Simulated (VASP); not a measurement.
# Nb2W (P4/mmm) in VASP: further runs

The runs below take Nb2W through single point, relaxation of cell and atoms, with PBE.

All numbers are computed with VASP 6.6.1; they aren't measurements. Logs are shortened: lines on timing, memory, paths and dates and some standing lists are left out, and cuts for length are marked.

### 1 The crystal as given

It takes space group P4/mmm (No. 123, tetragonal). Conventional cell: a = 4.428 Å, b = 4.428 Å, c = 3.142 Å, α = 90.00°, β = 90.00°, γ = 90.00°. Around Nb (site symmetry mmm) lie 4 W at 2.71 Å. W (site symmetry 4/mmm) has 8 Nb at 2.71 Å as nearest neighbours.

The cell was built by a generator and needn't be a form met in nature.

### 2 Single point, PBE

File INCAR:

```
PREC = Accurate
ENCUT = 520
EDIFF = 1E-7
ISMEAR = 0
SIGMA = 0.1
LREAL = False
LASPH = True
NELM = 100
ALGO = Fast
ISIF = 2
LWAVE = False
LCHARG = False
GGA = PE
NBANDS = 27
```

File KPOINTS:

```
regular mesh
0
Gamma
  4 4 6
```

File POSCAR:

```
Nb2W
1.0
    4.4281128513      0.0000000000      0.0000000000
    0.0000000000      4.4281128513      0.0000000000
    0.0000000000      0.0000000000      3.1416615408
Nb W
2 1
Direct
    0.0000000000      0.5000000000      0.5000000000
    0.5000000000      0.0000000000      0.5000000000
    0.0000000000      0.0000000000      0.0000000000
```

Potentials or basis: VASP PAW PBE potentials, release 64 (Nb_sv, W_sv).

On the command line:

```
$ cat potpaw_PBE.64/Nb_sv/POTCAR potpaw_PBE.64/W_sv/POTCAR > POTCAR
$ mpirun -np 1 vasp_std > vasp.out
```

OUTCAR:

```text
PREC = Accurate
   ENCUT = 520
   EDIFF = 1E-7
   ISMEAR = 0
   LREAL = False
   LASPH = True
   NELM = 100
   ISIF = 2
   GGA = PE

 ion  position               nearest neighbor table
   1  0.000  0.500  0.500-   3 2.71   3 2.71   3 2.71   3 2.71
   2  0.500  0.000  0.500-   3 2.71   3 2.71   3 2.71   3 2.71
   3  0.000  0.000  0.000-   1 2.71   2 2.71   1 2.71   2 2.71   1 2.71   1 2.71   2 2.71   2 2.71

  LATTYP: Found a simple tetragonal cell.
 ALAT       =     4.4281128513
 C/A-ratio  =     0.7094809112

  Lattice vectors:

 A1 = (   4.4281128513,   0.0000000000,   0.0000000000)
 A2 = (   0.0000000000,   4.4281128513,   0.0000000000)
 A3 = (   0.0000000000,   0.0000000000,   3.1416615408)

Analysis of symmetry for initial positions (statically):
=====================================================================
 Subroutine PRICEL returns:
 Original cell was already a primitive cell.

 Routine SETGRP: Setting up the symmetry group for a
 simple tetragonal supercell.

 Subroutine GETGRP returns: Found 16 space group operations
 (whereof 16 operations were pure point group operations)
 out of a pool of 16 trial point group operations.

The static configuration has the point symmetry D_4h.

Analysis of symmetry for dynamics (positions and initial velocities):
=====================================================================
 Subroutine PRICEL returns:
 Original cell was already a primitive cell.

 Routine SETGRP: Setting up the symmetry group for a
 simple tetragonal supercell.

 Subroutine GETGRP returns: Found 16 space group operations
 (whereof 16 operations were pure point group operations)
 out of a pool of 16 trial point group operations.

The dynamic configuration has the point symmetry D_4h.

 Subroutine INISYM returns: Found 16 space group operations
 (whereof 16 operations are pure point group operations),
 and found     1 'primitive' translations

----------------------------------------------------------------------------------------

                                     Primitive cell

  volume of cell :      61.6023

  direct lattice vectors                    reciprocal lattice vectors
     4.428112851  0.000000000  0.000000000     0.225829836  0.000000000  0.000000000
     0.000000000  4.428112851  0.000000000     0.000000000  0.225829836  0.000000000
     0.000000000  0.000000000  3.141661541     0.000000000  0.000000000  0.318302907

  length of vectors
[... 82 lines left out ...]
   NELM   =    100;   NELMIN=  2; NELMDL= -5     # of ELM steps
   EDIFF  = 0.1E-06   stopping-criterion for ELM
   LREAL  =      F    real-space projection
   EDIFFG = 0.1E-05   stopping-criterion for IOM
   NSW    =      0    number of steps for IOM
   IBRION =     -1    ionic relax: 0-MD 1-quasi-New 2-CG
   NFREE  =      0    steps in history (QN), initial steepest desc. (CG)
   ISIF   =      2    stress and relaxation
   ISYM   =      2    0-nonsym 1-usesym 2-fastsym
   POTIM  = 0.5000    time-step for ionic-motion
   TEBEG  =    0.0;   TEEND  =   0.0 temperature during run
   PSTRESS=    0.0 pullay stress
   NELECT =      40.0000    total number of electrons
   NUPDOWN=      -1.0000    fix difference up-down
   EMIN   =  10.00;   EMAX   =-10.00  energy-range for DOS
   EFERMI =   0.00;   METHOD = LEGACY
   ISMEAR =     0;   SIGMA  =   0.10  broadening in eV -4-tet -1-fermi 0-gaus
   EFERMI_NEDOS =   21; number of points for ismear=-14 and -15
   IALGO  =     68    algorithm
   IMIX   =      4    mixing-type and parameters
     AMIX     =   0.40;   BMIX     =  1.00
     AMIX_MAG =   1.60;   BMIX_MAG =  1.00
  volume/ion in A,a.u.               =      20.53       138.57
  Fermi-wavevector in a.u.,A,eV,Ry     =   1.417629  2.678930 27.343246  2.009672
  Thomas-Fermi vector in A             =   2.538839
   LORBIT       =      0    0 simple, 1 ext, 2 COOP (PROOUT), +10 PAW based schemes
   GGA     = PE    functional components
   LHFCALC =     F    Hartree Fock is set to
   AEXX    =    0.0000 exact exchange contribution
   IVDW    =     0    specifies the selected vdW correction
   LEPSILON=     F    determine dielectric tensor
   LRPA    =     F    only Hartree local field effects (RPA)
 non-spin polarized calculation
 RMM-DIIS sequential band-by-band and
 Gauss-broadening in eV      SIGMA  =   0.10
  energy-cutoff  :      520.00
  volume of cell :       61.60
 maximum number of plane-waves:      1680
 NGX is ok and might be reduce to    36
   NGX = 17   NGY = 17   NGZ = 11

 number of electron      40.0000006 magnetization

 Free energy of the ion-electron system (eV)
  ---------------------------------------------------
  ext. energy  EPLUGINS =         0.00000000
  ---------------------------------------------------
  free energy    TOTEN  =       -31.19384625 eV

  energy without entropy =      -31.17629862  energy(sigma->0) =      -31.18507244

 E-fermi :   8.9497     XC(G=0): -11.7294

 val. band max:        8.9477336601   @ k =   0.5000   0.5000   0.3333
 cond. band min:       8.9647885881   @ k =   0.2500   0.2500   0.5000
 fundamental gap:      0.0170549280
 Fermi energy:         8.9496737903

 k-point     1 :       0.0000    0.0000    0.0000
  band No.  band energies     occupation
      1     -64.2561      2.00000
      2     -45.8463      2.00000
      3     -45.7754      2.00000
      4     -28.6215      2.00000
      5     -28.6215      2.00000
      6     -28.4526      2.00000
[... 709 lines left out ...]
     26      12.5391      0.00000
     27      13.6855      0.00000

------------------------ aborting loop because EDIFF is reached ----------------------------------------

  FORCE on cell =-STRESS in cart. coord.  units (eV):
  Direction    XX          YY          ZZ          XY          YZ          ZX
  --------------------------------------------------------------------------------------
  -------------------------------------------------------------------------------------
  Total       -0.0193179     -0.0193179      0.0220710      0.0000000      0.0000000      0.0000000
  in kB       -0.5024267     -0.5024267      0.5740322      0.0000000      0.0000000      0.0000000
  external PRESSURE =      -0.1436070 kB  Pullay stress =       0.0000000 kB

 VOLUME and BASIS-vectors are now :
 -----------------------------------------------------------------------------
  energy-cutoff  :      520.00
  volume of cell :       61.60
      direct lattice vectors                 reciprocal lattice vectors
     4.428112851  0.000000000  0.000000000     0.225829836  0.000000000  0.000000000
     0.000000000  4.428112851  0.000000000     0.000000000  0.225829836  0.000000000
     0.000000000  0.000000000  3.141661541     0.000000000  0.000000000  0.318302907

 POSITION                                       TOTAL-FORCE (eV/Angst)
 -----------------------------------------------------------------------------------
      0.00000      2.21406      1.57083         0.000000      0.000000      0.000000
      2.21406      0.00000      1.57083         0.000000      0.000000      0.000000
      0.00000      0.00000      0.00000         0.000000      0.000000      0.000000
 -----------------------------------------------------------------------------------
    total drift:                                0.000000      0.000000      0.000000

  FREE ENERGIE OF THE ION-ELECTRON SYSTEM (eV)
  ---------------------------------------------------
  free  energy   TOTEN  =       -31.1938462522 eV

  energy  without entropy=      -31.1762986221  energy(sigma->0) =      -31.18507244
```

stdout:

```text
POSCAR found type information on POSCAR NbW
 POSCAR found :  2 types and       3 ions
 scaLAPACK will be used
 LDA part: xc-table for (Slater+PW92), standard interpolation
 POSCAR, INCAR and KPOINTS ok, starting setup
 FFT: planning ... GRIDC
 FFT: planning ... GRID_SOFT
 FFT: planning ... GRID
 WAVECAR not read
 entering main loop
WARNING in EDDRMM: call to ZHEGV failed, returncode =   8  4     13
WARNING in EDDRMM: call to ZHEGV failed, returncode =   8  4     17
WARNING in EDDRMM: call to ZHEGV failed, returncode =   6  3     20
WARNING in EDDRMM: call to ZHEGV failed, returncode =   8  4     23
 num prob RMM:  27    -0.311938469029E+02    0.66606E-06   -0.39814E-06  1891   0.104E-02    0.106E-02
 num prob  num prob  num prob RMM:  29    -0.311938463983E+02   -0.13439E-06   -0.20708E-06  1597   0.816E-03    0.460E-03
 num prob  num prob  num prob  num prob  num prob  num prob  num prob  num prob  num prob  num prob  num prob  num prob RMM:  30    -0.311938463727E+02    0.25590E-07   -0.13467E-06  1527   0.700E-03    0.327E-03
WARNING in EDDRMM: call to ZHEGV failed, returncode =   6  3     21
 num prob  num prob WARNING in EDDRMM: call to ZHEGV failed, returncode =   6  3     23
 num prob  num prob  num prob  num prob  num prob  num prob  num prob  num prob  num prob RMM:  31    -0.311938462818E+02    0.90951E-07   -0.11519E-06  1486   0.648E-03    0.270E-03
 num prob  num prob  num prob  num prob  num prob  num prob  num prob  num prob  num prob  num prob  num prob  num prob  num prob RMM:  32    -0.311938462522E+02    0.29601E-07   -0.69368E-07  1442   0.568E-03
```

Run time: 84 s. Hardware: 1 thread of AMD EPYC 7R13 (Zen 3), shared host; peak memory 0.16 GiB.

What came out:

| Property | Result |
| --- | --- |
| Free energy | -31.1938 eV |
| Pressure | 0.0 GPa |
| Band gap on the k mesh | none (metal or under the smearing width) |

Levels at points of the mesh, in eV from the Fermi level:
```csv
k point,band 18,band 19,band 20,band 21,band 22,band 23
"(0.00, 0.00, 0.00)",-1.87,-1.87,1.57,2.54,2.54,2.84
"(0.50, 0.00, 0.00)",-1.14,-0.49,-0.48,0.30,0.48,1.38
"(0.50, 0.50, 0.00)",-1.51,-0.34,0.36,0.62,0.87,0.87
"(0.00, 0.00, 0.50)",-1.48,-0.93,-0.93,-0.33,0.25,0.90
"(0.50, 0.00, 0.50)",-1.18,-0.86,-0.71,-0.11,0.27,1.60
"(0.50, 0.50, 0.50)",0.35,0.35,1.57,2.27,2.84,2.84
```

(Part 1 of 3 ends here.)
